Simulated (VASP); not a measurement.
A run of VASP 6.6.1 is set up as follows.

File INCAR:

```
SYSTEM = MgIBr
PREC = Accurate
ENCUT = 520
EDIFF = 1E-6
ISMEAR = 0
SIGMA = 0.02
LREAL = .FALSE.
LASPH = .TRUE.
NELM = 100
ALGO = Fast
ISIF = 2
LWAVE = .FALSE.
LCHARG = .FALSE.
LDIPOL = .TRUE.
IDIPOL = 3
DIPOL = 0.5 0.5 0.500
GGA = PE
IVDW = 12
NBANDS = 15
```

Contents of KPOINTS:

```
Automatic mesh
0
G
  9 9 1
  0 0 0
```

File POSCAR:

```
MgIBr
1.0
    4.1920383947      0.0000000000      0.0000000000
   -2.0960191974      3.4575349938      0.0000000000
    0.0000000000      0.0000000000     32.0000000000
Mg Br I
1 1 1
Direct
    0.0010785538      0.0021571077      0.5029583616
    0.3328501964      0.6657003929      0.5472757398
    0.6660712497      0.3321424994      0.4497658986
```

Potentials or basis: VASP PAW PBE potentials, release 64 (Mg, Br, I).

The run is started by

```bash
$ cat potpaw_PBE.64/Mg/POTCAR potpaw_PBE.64/Br/POTCAR potpaw_PBE.64/I/POTCAR > POTCAR
$ mpirun -np 1 vasp_std > vasp.out
```

Problem. Estimate the dispersion energy per atom.

Solution. -0.205 eV.

Problem. Estimate the largest force.

Solution. 0.012 eV/Å.

Problem. Estimate the band gap on the k mesh.

Solution. 3.48 eV, direct.

Forces in eV/Å, atoms in the order of the input:
```
Mg   0.000  0.001 -0.001
Br   0.000 -0.001 -0.011
I    0.000  0.001  0.012
```

Caveat: spin-orbit coupling is left out, which moves the levels of the heavy elements.

Cost: the PBE+D3(BJ) single point behind this (3 atoms in its input) took 4.3 min on one MPI rank of Intel Xeon 6975P-C (Granite Rapids). The host was shared with other jobs, which can slow a run.
